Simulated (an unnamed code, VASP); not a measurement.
## Cross-check of Zr2WSe2N2 (ZrN/WSe2/ZrN) between VASP and the unnamed code

One calculation is typed for both programs; each brings its own data sets and cutoff. How far apart do they land?

Main program and level: unnamed code; plane waves, with VASP 6.6.1 beside it; single point at PBE.

## 1. Set-up

The cell holds 14 atoms: 4 Zr, 4 N, 4 Se and 2 W. Its edges and angles: a = 3.300 Å, b = 3.300 Å, c = 39.546 Å, α = 90.0°, β = 90.0°, γ = 120.0°. It derives from  (ZrN/WSe2/ZrN). Vacuum lies along c.

Structure file:

```cif
data_structure
_symmetry_space_group_name_H-M 'P 1'
_symmetry_Int_Tables_number 1
_cell_length_a 3.3000
_cell_length_b 3.3000
_cell_length_c 39.5463
_cell_angle_alpha 90.000
_cell_angle_beta 90.000
_cell_angle_gamma 120.000
_cell_volume 372.96
loop_
_atom_site_label
_atom_site_type_symbol
_atom_site_fract_x
_atom_site_fract_y
_atom_site_fract_z
_atom_site_occupancy
Zr1 Zr 0.33333 0.66667 0.19404 1
Zr2 Zr 0.00000 0.00000 0.26342 1
Zr3 Zr 0.00000 0.00000 0.73625 1
Zr4 Zr 0.66667 0.33333 0.80560 1
N5 N 0.66667 0.33333 0.22002 1
N6 N 0.33333 0.66667 0.28245 1
N7 N 0.66667 0.33333 0.71715 1
N8 N 0.33333 0.66667 0.77957 1
Se9 Se 0.66667 0.33333 0.36653 1
Se10 Se 0.66667 0.33333 0.45162 1
Se11 Se 0.33333 0.66667 0.54888 1
Se12 Se 0.33333 0.66667 0.63396 1
W13 W 0.33333 0.66667 0.40907 1
W14 W 0.00000 0.00000 0.59143 1
```

## 2. VASP: single point, PBE

With cell and atoms fixed, the geometry can't cause a difference; cores, projectors, grids and the points listed under the comparison can.

Lines of VASP's logs that name or quote its potential files are left out.

Input file INCAR:

```
SYSTEM = Zr2WSe2N2
PREC = Normal
ENCUT = 400
EDIFF = 1E-06
NELM = 120
ISMEAR = -1
SIGMA = 0.1
LREAL = Auto
ALGO = Fast
GGA = PE
NBANDS = 84
LORBIT = 11
LWAVE = .FALSE.
LCHARG = .TRUE.
IDIPOL = 3
LDIPOL = .TRUE.
DIPOL = 0.5 0.5 0.5
LVHAR = .TRUE.
LVACPOTAV = .TRUE.
LELF = .TRUE.
NEDOS = 1500
```

Input file POSCAR:

```
Zr2WSe2N2
1.0
    3.3000000000      0.0000000000      0.0000000000
   -1.6500000000      2.8578838325      0.0000000000
    0.0000000000      0.0000000000     39.5463160094
Zr N Se W
4 4 4 2
Direct
    0.3333333300      0.6666666700      0.1940439683
    0.0000000000      0.0000000000      0.2634243386
    0.0000000000      0.0000000000      0.7362539827
    0.6666666700      0.3333333300      0.8055962866
    0.6666666700      0.3333333300      0.2200236671
    0.3333333300      0.6666666700      0.2824482473
    0.6666666700      0.3333333300      0.7171480567
    0.3333333300      0.6666666700      0.7795684094
    0.6666666700      0.3333333300      0.3665311725
    0.6666666700      0.3333333300      0.4516240229
    0.3333333300      0.6666666700      0.5488805253
    0.3333333300      0.6666666700      0.6339599479
    0.3333333300      0.6666666700      0.4090702377
    0.0000000000      0.0000000000      0.5914271372
```

Input file KPOINTS:

```
Automatic mesh
0
Gamma
9 9 1
0 0 0
```

Potentials, in the order of the species: Zr_sv, N, Se and W (PBE family, release 64).

Started as:

```sh
> mpirun -np 4 vasp_std
```

Numbers of over 12 decimals in the logs are rounded to 6 here.

What it wrote:

```text
[banner, memory and clock lines left out]
running    4 mpi-ranks, on    1 nodes
 distrk:  each k-point on    4 cores,    1 groups
 distr:  one band on    1 cores,    4 groups

 POSCAR found type information on POSCAR ZrN SeW
 POSCAR found :  4 types and      14 ions
 LDA part: xc-table for (Slater+PW92), standard interpolation
 POSCAR, INCAR and KPOINTS ok, starting setup
 FFT: planning ... GRIDC
 FFT: planning ... GRID_SOFT
 FFT: planning ... GRID
 WAVECAR not read
 entering main loop
       N       E                     dE             d eps       ncg     rms          rms(c)
DAV:   1     0.753983721594E+03    0.75398E+03   -0.42805E+04  2152   0.913E+02
DAV:   2    -0.550318730263E+02   -0.80902E+03   -0.76745E+03  2456   0.288E+02
DAV:   3    -0.130780037088E+03   -0.75748E+02   -0.74216E+02  2776   0.769E+01
DAV:   4    -0.137459470345E+03   -0.66794E+01   -0.66220E+01  3320   0.182E+01
DAV:   5    -0.137814554286E+03   -0.35508E+00   -0.35496E+00  2904   0.313E+00    0.544E+01
RMM:   6    -0.121070727209E+03    0.16744E+02   -0.50440E+01  2333   0.156E+01    0.219E+01
RMM:   7    -0.133488640486E+03   -0.12418E+02   -0.89627E+00  2451   0.822E+00    0.178E+01
RMM:   8    -0.437044020765E+03   -0.30356E+03   -0.81691E+01  3119   0.109E+01    0.583E+01
RMM:   9    -0.426283643408E+03    0.10760E+02   -0.84523E+01  3232   0.105E+01    0.559E+01
RMM:  10    -0.128211814703E+03    0.29807E+03   -0.10203E+01  2866   0.566E+00    0.136E+01
RMM:  11    -0.149070892741E+03   -0.20859E+02   -0.55762E+00  2891   0.447E+00    0.201E+01
RMM:  12    -0.119277293154E+03    0.29794E+02   -0.13422E+00  2594   0.262E+00    0.588E+00
RMM:  13    -0.120275255668E+03   -0.99796E+00   -0.54175E-01  2806   0.159E+00    0.648E+00
RMM:  14    -0.118562060929E+03    0.17132E+01   -0.25314E-01  2954   0.113E+00    0.399E+00
[...]
RMM:  23    -0.117986385869E+03    0.11845E-01   -0.39434E-03  3393   0.118E-01    0.243E-01
RMM:  24    -0.117974045972E+03    0.12340E-01   -0.44439E-03  3392   0.111E-01    0.202E-01
RMM:  25    -0.117967078407E+03    0.69676E-02   -0.25568E-03  3307   0.896E-02    0.126E-01
RMM:  26    -0.117963383603E+03    0.36948E-02   -0.22501E-03  3402   0.760E-02    0.962E-02
RMM:  27    -0.117962546199E+03    0.83740E-03   -0.14432E-03  3416   0.619E-02    0.596E-02
RMM:  28    -0.117962467037E+03    0.79162E-04   -0.25771E-04  3546   0.340E-02    0.389E-02
RMM:  29    -0.117962549675E+03   -0.82639E-04   -0.13176E-04  3512   0.233E-02    0.331E-02
RMM:  30    -0.117962525200E+03    0.24475E-04   -0.67287E-05  3362   0.176E-02    0.140E-02
WARNING in EDDRMM: call to ZHEGV failed, returncode =   6  3      9
RMM:  31    -0.117962597772E+03   -0.72572E-04   -0.48975E-05  3349   0.136E-02    0.201E-02
WARNING in EDDRMM: call to ZHEGV failed, returncode =   8  4     11
RMM:  32    -0.117962601024E+03   -0.32518E-05   -0.19709E-05  3256   0.970E-03    0.207E-02
WARNING in EDDRMM: call to ZHEGV failed, returncode =   6  3     12
WARNING in EDDRMM: call to ZHEGV failed, returncode =   8  4     10
RMM:  33    -0.117962592198E+03    0.88257E-05   -0.12322E-05  3034   0.706E-03    0.111E-02
RMM:  34    -0.117962629151E+03   -0.36953E-04   -0.82524E-06  2997   0.602E-03    0.110E-02
RMM:  35    -0.117962631424E+03   -0.22732E-05   -0.88318E-06  2976   0.535E-03    0.442E-03
RMM:  36    -0.117962649638E+03   -0.18214E-04   -0.42354E-06  2664   0.383E-03    0.385E-03
RMM:  37    -0.117962654158E+03   -0.45202E-05   -0.13902E-06  1789   0.250E-03    0.344E-03
RMM:  38    -0.117962655052E+03   -0.89357E-06   -0.67814E-07  1516   0.196E-03
|                                                                             |
|           W    W    AA    RRRRR   N    N  II  N    N   GGGG   !!!           |
|           W    W   A  A   R    R  NN   N  II  NN   N  G    G  !!!           |
|           W    W  A    A  R    R  N N  N  II  N N  N  G       !!!           |
|           W WW W  AAAAAA  RRRRR   N  N N  II  N  N N  G  GGG   !            |
|           WW  WW  A    A  R   R   N   NN  II  N   NN  G    G                |
|           W    W  A    A  R    R  N    N  II  N    N   GGGG   !!!           |
|                                                                             |
|     Did not find any points to average over, which means that no vacuum     |
|     field-free region was found. Please increase the size of  your cell     |
|     in the dimension of the dipole correction to obtain accurate            |
|     workfunction values.                                                    |
|                                                                             |

   1 F= -.11796266E+03 E0= -.11785410E+03  d E =-.217101E+00
```

Hardware: 4 MPI ranks of Intel Xeon 6975P-C (Granite Rapids), shared host.

From OUTCAR (step 2):

```text
ion  position               nearest neighbor table
   1  0.333  0.667  0.194-   5 2.16   5 2.16   5 2.16   2 3.34   2 3.34   2 3.34
   2  0.000  0.000  0.263-   6 2.05   6 2.05   6 2.05   5 2.56   5 2.56   5 2.56   1 3.34   1 3.34
                             1 3.34
   3  0.000  0.000  0.736-   7 2.05   7 2.05   7 2.05   8 2.56   8 2.56   8 2.56   4 3.34   4 3.34
                             4 3.34
   4  0.667  0.333  0.806-   8 2.17   8 2.17   8 2.17   3 3.34   3 3.34   3 3.34
   5  0.667  0.333  0.220-   1 2.16   1 2.16   1 2.16   2 2.56   2 2.56   2 2.56
   6  0.333  0.667  0.282-   2 2.05   2 2.05   2 2.05
   7  0.667  0.333  0.717-   3 2.05   3 2.05   3 2.05
   8  0.333  0.667  0.780-   4 2.17   4 2.17   4 2.17   3 2.56   3 2.56   3 2.56
   9  0.667  0.333  0.367-  13 2.54  13 2.54  13 2.54
  10  0.667  0.333  0.452-  13 2.54  13 2.54  13 2.54
  11  0.333  0.667  0.549-  14 2.54  14 2.54  14 2.54
  12  0.333  0.667  0.634-  14 2.54  14 2.54  14 2.54
  13  0.333  0.667  0.409-   9 2.54   9 2.54   9 2.54  10 2.54  10 2.54  10 2.54
  14  0.000  0.000  0.591-  12 2.54  12 2.54  12 2.54  11 2.54  11 2.54  11 2.54

  LATTYP: Found a hexagonal cell.
 ALAT       =     3.3000000000
 C/A-ratio  =    11.9837321241

 Subroutine GETGRP returns: Found  6 space group operations
 (whereof  6 operations were pure point group operations)

The static configuration has the point symmetry C_3v.

 Found     12 irreducible k-points:

   k-points           NKPTS =     12   k-points in BZ     NKDIM =     12   number of bands    NBANDS=     84

   dimension x,y,z NGX =    16 NGY =   16 NGZ =  196
   dimension x,y,z NGXF=    32 NGYF=   32 NGZF=  392

   ENCUT  =  400.0 eV  29.40 Ry    5.42 a.u.   5.38  5.38 64.49*2*pi/ulx,y,z

   NELECT =     104.0000    total number of electrons

 k-points in reciprocal lattice and weights: Automatic mesh
   0.00000000  0.00000000  0.00000000       0.012
   0.11111111 -0.00000000  0.00000000       0.074
   0.22222222 -0.00000000  0.00000000       0.074
   0.33333333 -0.00000000  0.00000000       0.074
   0.44444444 -0.00000000  0.00000000       0.074
   0.11111111  0.11111111  0.00000000       0.074
   0.22222222  0.11111111  0.00000000       0.148
   0.33333333  0.11111111  0.00000000       0.148
   0.44444444  0.11111111  0.00000000       0.074
   0.22222222  0.22222222  0.00000000       0.074
   0.33333333  0.22222222  0.00000000       0.148
   0.33333333  0.33333333  0.00000000       0.025

 dipolmoment           0.000000      0.000000     -0.000017 electrons x Angstroem

 average (electrostatic) potential at core
       1 -81.4084       2 -81.1813       3 -81.1792       4 -81.4075       5 -66.8658
       6 -65.3332       7 -65.3313       8 -66.8636       9 -55.5524      10 -55.5644
      11 -55.5545      12 -55.5412      13 -43.0801      14 -43.0702

 E-fermi :   2.8630

 k-point     1 :       0.0000    0.0000    0.0000
  band No.  band energies     occupation
    ...
     48       1.5078      2.00000
     49       1.9334      1.99982
     50       1.9401      1.99980
     51       2.2660      1.99491
     52       2.5652      1.90318
     53       4.0255      0.00002
     54       4.0256      0.00002
     55       4.0271      0.00002
     56       4.0271      0.00002
     57       4.6766      0.00000
    ...

 k-point     2 :       0.1111   -0.0000    0.0000
  band No.  band energies     occupation
    ...
     48       1.6554      1.99999
     49       2.1419      1.99852
     50       2.1697      1.99805
     51       2.2430      1.99595
     52       2.4354      1.97258
     53       3.6680      0.00064
     54       3.6710      0.00062
     55       3.9823      0.00003
     56       3.9830      0.00003
     57       4.5394      0.00000
    ...

 k-point     3 :       0.2222   -0.0000    0.0000
  band No.  band energies     occupation
    ...
     48       1.3167      2.00000
     49       1.8602      1.99991
     50       1.9268      1.99983
     51       2.3798      1.98419
     52       2.3811      1.98398
     53       3.2167      0.05655
     54       3.2227      0.05333
     55       4.0188      0.00002
     56       4.0223      0.00002
     57       4.2029      0.00000
    ...

  Total        3.0171032      3.0171032     -1.2810722      0.0000000      0.0000000      0.0000000
  in kB       12.9609313     12.9609313     -5.5032550      0.0000000      0.0000000      0.0000000
  external PRESSURE =       6.8062025 kB  Pullay stress =       0.0000000 kB

  energy-cutoff  :      400.00
  volume of cell :      372.96
      direct lattice vectors                 reciprocal lattice vectors
     3.300000000  0.000000000  0.000000000     0.303030303  0.174954627  0.000000000
    -1.650000000  2.857883833  0.000000000     0.000000000  0.349909254  0.000000000
     0.000000000  0.000000000 39.546316009     0.000000000  0.000000000  0.025286805

 POSITION                                       TOTAL-FORCE (eV/Angst)
 -----------------------------------------------------------------------------------
     -0.00000      1.90526      7.67372        -0.000000      0.000000     -0.010958
      0.00000      0.00000     10.41746         0.000000     -0.000000     -0.010851
      0.00000      0.00000     29.11613         0.000000     -0.000000      0.015582
      1.65000      0.95263     31.85837         0.000000     -0.000000      0.013748
      1.65000      0.95263      8.70113         0.000000      0.000000     -0.006106
     -0.00000      1.90526     11.16979        -0.000000      0.000000     -0.012580
      1.65000      0.95263     28.36056        -0.000000      0.000000      0.022953
     -0.00000      1.90526     30.82906         0.000000     -0.000000      0.009486
      1.65000      0.95263     14.49496         0.000000     -0.000000     -0.000191
      1.65000      0.95263     17.86007         0.000000     -0.000000     -0.000304
     -0.00000      1.90526     21.70620         0.000000     -0.000000     -0.015008
     -0.00000      1.90526     25.07078         0.000000      0.000000     -0.002693
     -0.00000      1.90526     16.17722         0.000000     -0.000000      0.001475
      0.00000      0.00000     23.38876         0.000000     -0.000000     -0.004552
 -----------------------------------------------------------------------------------
    total drift:                               -0.000001     -0.000005     -0.021110

  FREE ENERGIE OF THE ION-ELECTRON SYSTEM (eV)
  ---------------------------------------------------
  free  energy   TOTEN  =      -117.9626550517 eV

  energy  without entropy=     -117.7455539483  energy(sigma->0) =     -117.85410450

 vacuum level on the upper side and lower side of the slab         7.460         7.459

 total charge
# of ion       s       p       d       tot
------------------------------------------
    1        2.187   6.005   1.641   9.833
    2        2.195   6.039   1.676   9.910
    3        2.195   6.039   1.675   9.909
    4        2.187   6.005   1.640   9.831
    5        1.271   2.385   0.000   3.656
    6        1.295   2.426   0.000   3.721
    7        1.295   2.424   0.000   3.720
    8        1.271   2.384   0.000   3.655
    9        1.477   2.343   0.067   3.886
   10        1.475   2.346   0.067   3.888
   11        1.475   2.347   0.067   3.888
   12        1.477   2.343   0.067   3.887
   13        0.534   0.613   4.165   5.311
   14        0.534   0.613   4.165   5.312
--------------------------------------------------
tot         20.868  44.310  15.229  80.406

[... 3 further parts left out ...]
```

This run has no spin polarisation, so a moment on W, if there is one, isn't seen. The data set W keeps the semicore shell frozen, which is cheaper and a little less accurate.

(Part 1 of 2 ends here.)

[Lines on the potential files, build, host, timing and source positions are cut from VASP's logs without a mark.]

[Logs are printed without paths, hosts, clocks, repeated set-up lines and the standing remarks that a program may print on its own settings, such as how far it seeks lower states.]

[Hosts, paths, dates, database ids (printed as entryN), source tags and the programs' standing remarks are cut or masked in the printed files.]
